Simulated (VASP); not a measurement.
VASP input:

KPOINTS:
```
Automatic mesh
0
Gamma
7 7 7
0 0 0
```

### POSCAR
```
YN
1.0
  0.0000000000   2.4400000000   2.4400000000
  2.4400000000   0.0000000000   2.4400000000
  2.4400000000   2.4400000000   0.0000000000
Y N
1 1
Cartesian
  0.0316468000  -0.0163309200  -0.0368903600
  2.4083532000   2.4563309200   2.4768903600
```

INCAR:
```
SYSTEM = YN
PREC = Accurate
ENCUT = 400
EDIFF = 1E-6
NELM = 100
ALGO = Normal
LREAL = .FALSE.
LASPH = .TRUE.
ISMEAR = -1
SIGMA = 0.05
GGA = PE
LMAXMIX = 4
LWAVE = .FALSE.
LCHARG = .FALSE.
ISIF = 2
```

POTCAR, in this order: Y_sv N (PBE.64 set). Program: vasp_std.

Q: Write an equivalent input for Quantum ESPRESSO's pw.x.

A: One equivalent input (not run):
```
&CONTROL
  calculation = 'scf'
  pseudo_dir = './pseudo'
  outdir = './out'
  tprnfor = .true.
  tstress = .true.
/
&SYSTEM
  ibrav = 0
  nat = 2
  ntyp = 2
  ecutwfc = 84
  occupations = 'smearing'
  smearing = 'fermi-dirac'
  degauss = 0.003675
  input_dft = 'pbe'
/
&ELECTRONS
  conv_thr = 7.3e-08
  electron_maxstep = 100
/
ATOMIC_SPECIES
  Y 88.906 Y.upf
  N 14.007 N.upf
CELL_PARAMETERS angstrom
     0.0000000    2.4400000    2.4400000
     2.4400000    0.0000000    2.4400000
     2.4400000    2.4400000    0.0000000
ATOMIC_POSITIONS crystal
  Y   -0.0173910  0.0022720  0.0106980
  N    0.5173910  0.4977280  0.4893020
K_POINTS automatic
  7 7 7 0 0 0
```
What does not carry over: the potentials are each code's own (VASP's PAW set, PseudoDojo norm-conserving files in pw.x), so ENCUT and ecutwfc are chosen apart and not converted; conv_thr bounds pw.x's estimated SCF error, while EDIFF bounds the energy change between steps.

The structure is a typed YN crystal. The cell was not relaxed at this level, atoms are displaced from their ideal sites.
